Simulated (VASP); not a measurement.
Method: PBEsol GGA, VASP's PBE PAW potentials (set 64) (plane waves; VASP).

Input for VASP

### POSCAR
```
Lu
1
    3.4926390000     0.0000000000     0.0000000000
   -1.7463200000     3.0247140000     0.0000000000
    0.0000000000     0.0000000000    11.2375900000
Lu
4
Direct
  0.0178090000   0.0044100000  -0.0018400000
  0.0087730000   0.0056080000   0.4995350000
  0.3205490000   0.6664260000   0.2508660000
  0.6528690000   0.3235560000   0.7514390000
```

**INCAR**
```
PREC  =  Accurate
ALGO  =  Normal
NELM  =  100   ! most electronic steps
SIGMA  =  0.1
LREAL  =  F
LCHARG  =  F
ISIF  =  2   ! forces and stress, cell fixed
ENCUT  =  300
LASPH  =  T
ISMEAR  =  -1   ! Fermi-Dirac
GGA  =  PS
LWAVE  =  F
LMAXMIX  =  6
EDIFF  =  1E-6   ! SCF stop (eV)
SYSTEM  =  Lu
```

KPOINTS:
```
Automatic mesh
0
Gamma
8 8 2
0 0 0
```

POTCAR, in this order: Lu_3 (PBE.64 set). Program: vasp_std.

The run wrote:

File OSZICAR:
```
       N       E                     dE             d eps       ncg     rms          rms(c)
DAV:   1     0.128757830244E+03    0.12876E+03   -0.13752E+04  5894   0.151E+03
DAV:   2    -0.477197622617E+01   -0.13353E+03   -0.13081E+03  5578   0.964E+02
DAV:   3    -0.171115350086E+02   -0.12340E+02   -0.11561E+02  5206   0.173E+02
DAV:   4    -0.190862054797E+02   -0.19747E+01   -0.18903E+01  5512   0.397E+01
DAV:   5    -0.193999433814E+02   -0.31374E+00   -0.29984E+00  5512   0.926E+00    0.346E+01
DAV:   6    -0.194104511583E+02   -0.10508E-01   -0.69270E-01  5592   0.654E+00    0.204E+01
DAV:   7    -0.194933681814E+02   -0.82917E-01   -0.92878E-01  5128   0.950E+00    0.375E+00
DAV:   8    -0.194311832761E+02    0.62185E-01   -0.54549E-01  5488   0.563E+00    0.576E-01
DAV:   9    -0.194337804624E+02   -0.25972E-02   -0.33533E-02  5384   0.177E+00    0.295E-01
DAV:  10    -0.194338724413E+02   -0.91979E-04   -0.65218E-03  5264   0.805E-01    0.214E-01
DAV:  11    -0.194338296729E+02    0.42768E-04   -0.28491E-03  5744   0.455E-01    0.115E-01
DAV:  12    -0.194338219778E+02    0.76951E-05   -0.68083E-04  5928   0.248E-01    0.233E-02
DAV:  13    -0.194338368183E+02   -0.14840E-04   -0.16180E-04  4872   0.710E-02    0.120E-02
DAV:  14    -0.194338403298E+02   -0.35115E-05   -0.46729E-05  2872   0.590E-02    0.623E-03
DAV:  15    -0.194338423163E+02   -0.19865E-05   -0.22446E-05  2720   0.250E-02    0.260E-03
DAV:  16    -0.194338433939E+02   -0.10776E-05   -0.10513E-05  2720   0.334E-02    0.136E-03
DAV:  17    -0.194338440402E+02   -0.64627E-06   -0.64528E-06  2666   0.175E-02
   1 F= -.19433844E+02 E0= -.19327663E+02  d E =-.212363E+00
```

OUTCAR:
```
------------------------ aborting loop because EDIFF is reached ----------------------------------------
  FORCE on cell =-STRESS in cart. coord.  units (eV):
  Direction    XX          YY          ZZ          XY          YZ          ZX
  --------------------------------------------------------------------------------------
  Total       -2.0700553     -2.1038746     -2.2700261     -0.0109352     -0.0185127     -0.0295359
  in kB      -27.9371000    -28.3935195    -30.6358715     -0.1475791     -0.2498436     -0.3986108
  external PRESSURE =     -28.9888303 kB  Pullay stress =       0.0000000 kB
  volume of cell :      118.72
      direct lattice vectors                 reciprocal lattice vectors
     3.492639000  0.000000000  0.000000000     0.286316450  0.165304932  0.000000000
    -1.746320000  3.024714000  0.000000000     0.000000000  0.330609770  0.000000000
     0.000000000  0.000000000 11.237590000     0.000000000  0.000000000  0.088987051
 POSITION                                       TOTAL-FORCE (eV/Angst)
 -----------------------------------------------------------------------------------
      0.05450      0.01334     11.21691        -0.117193     -0.038052      0.112806
      0.02085      0.01696      5.61357        -0.078952     -0.039504      0.058073
     -0.04423      2.01575      2.81913         0.101716      0.018371     -0.069653
      1.71520      0.97866      8.44436         0.094429      0.059185     -0.101226
 -----------------------------------------------------------------------------------
    total drift:                               -0.000105      0.000083     -0.000052
  FREE ENERGIE OF THE ION-ELECTRON SYSTEM (eV)
  ---------------------------------------------------
  free  energy   TOTEN  =       -19.4338440402 eV

  energy  without entropy=      -19.2214810416  energy(sigma->0) =      -19.32766254
```
(Selected blocks of OUTCAR.)

**OUTCAR**
```
 val. band max:        2.6293093968   @ k =  -0.3750   0.5000   0.5000

 cond. band min:       2.6447489334   @ k =  -0.3750   0.5000   0.5000


 Fermi energy:         2.6321927622

 k-point     1 :       0.0000    0.0000    0.0000
  band No.  band energies     occupation
      1     -24.3974      2.00000
      2     -24.1785      2.00000
      3     -24.1384      2.00000
      4     -23.9952      2.00000
      5     -23.9907      2.00000
      6     -23.9633      2.00000
      7     -23.9563      2.00000
      8     -23.9501      2.00000
      9     -23.9492      2.00000
     10     -23.9192      2.00000
     11     -23.9154      2.00000
     12     -23.9053      2.00000
     13      -3.4085      2.00000
     14      -1.8515      2.00000
     15      -1.8087      2.00000
     16       0.1201      2.00000
     17       3.0640      0.02631
     18       3.5581      0.00019
     19       3.7233      0.00004
     20       4.6652      0.00000
     21       4.6797      0.00000
     22       4.7492      0.00000

 k-point     2 :       0.1250   -0.0000    0.0000
  band No.  band energies     occupation
      1     -24.3744      2.00000
      2     -24.1861      2.00000
      3     -24.1529      2.00000
      4     -24.0400      2.00000
      5     -24.0101      2.00000
      6     -23.9986      2.00000
      7     -23.9855      2.00000
      8     -23.9694      2.00000
      9     -23.9640      2.00000
     10     -23.9617      2.00000
     11     -23.9267      2.00000
     12     -23.9144      2.00000
     13      -3.0374      2.00000
     14      -1.5169      2.00000
     15      -1.4776      2.00000
     16       0.5074      2.00000
     17       2.8231      0.25813
     18       3.3665      0.00129
     19       3.6099      0.00011
     20       4.1535      0.00000
     21       4.3262      0.00000
     22       4.4315      0.00000

 k-point     3 :       0.0000    0.1250    0.0000
  band No.  band energies     occupation
      1     -24.3747      2.00000
...
```

The Lu_3 potential keeps the filled 4f shell in the core, so no 4f bands appear among the levels.

The structure was generated: Lu was put into an ordered model structure, which need not be its known phase. The cell was not relaxed at this level, atoms are displaced from their ideal sites. VASP warned that the highest band is occupied, so more bands are needed.
